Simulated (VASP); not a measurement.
The system is Hf3SnS4.

```
CELL_PARAMETERS angstrom
5.85382 0.00000 0.00000
0.00000 5.85382 0.00000
0.00000 0.00000 5.85382
ATOMIC_POSITIONS crystal
Hf 0.50000 0.00000 0.00000
Hf 0.00000 0.00000 0.50000
Hf 0.00000 0.50000 0.00000
Sn 0.00000 0.00000 0.00000
S 0.24431 0.75569 0.75569
S 0.75569 0.75569 0.24431
S 0.75569 0.24431 0.75569
S 0.24431 0.24431 0.24431
```

The cell was built by a generator and needn't be a form met in nature.

```yaml
Program: VASP 6.6.1
Task: relaxation of cell and atoms
Functional: PBE
Potentials_or_basis: VASP PAW PBE potentials, release 64 (Hf_pv, Sn_d, S)
Cutoff: 520 eV
k_mesh: 3 × 3 × 3
Occupations: gaussian, width 0.15 eV
Spin: no spin polarisation
```

At the start: pressure 7.0 GPa; volume 25.07 Å³/atom.

Problem. How do energy, volume and symmetry change on relaxing?

Solution. Over 9 steps the energy falls by 658.7 meV/atom and the volume is 22.04 Å³/atom (-12.1 %); space group P-43m (No. 215, to 0.05 Å).

Step by step:
| step | energy change (eV) | largest force (eV/Å) | pressure (GPa) | volume (Å³) |
| --- | --- | --- | --- | --- |
| 1 | 0.0000 | 4.4371 | 7.02 | 200.59 |
| 2 | -2.1541 | 1.1883 | -8.74 | 234.23 |
| 3 | -2.2349 | 1.6818 | -7.02 | 228.77 |
| 4 | -4.1372 | 0.9817 | -6.31 | 206.43 |
| 5 | -5.2233 | 0.5108 | -1.89 | 178.47 |
| 6 | -5.2266 | 0.3220 | -2.33 | 180.92 |
| 7 | -5.2284 | 0.3847 | -2.37 | 180.03 |
| 8 | -5.1943 | 0.5239 | 3.58 | 171.56 |
| 9 | -5.2694 | 0.0127 | 0.01 | 176.34 |

Final structure:
```yaml
crystal:
  lattice:
    - [5.60772, 0.00000, 0.00000]
    - [0.00000, 5.60772, 0.00000]
    - [0.00000, 0.00000, 5.60772]
  atoms:
    - { symbol: Hf, position: [0.50000, 0.00000, 0.00000] }
    - { symbol: Hf, position: [0.00000, 0.00000, 0.50000] }
    - { symbol: Hf, position: [0.00000, 0.50000, 0.00000] }
    - { symbol: Sn, position: [0.00000, 0.00000, 0.00000] }
    - { symbol: S, position: [0.29973, 0.70027, 0.70027] }
    - { symbol: S, position: [0.70027, 0.70027, 0.29973] }
    - { symbol: S, position: [0.70027, 0.29973, 0.70027] }
    - { symbol: S, position: [0.29973, 0.29973, 0.29973] }
```

Caveat: the relaxation stopped at a loose force limit of 0.08 eV/Å, so its end isn't a converged minimum.

The PBE cell relaxation behind this (8 atoms in its input) took 2.6 min on one MPI rank of Intel Xeon Platinum 8488C (Sapphire Rapids). Command: `mpirun -np 1 vasp_std > vasp.out`. The host was shared with other jobs.
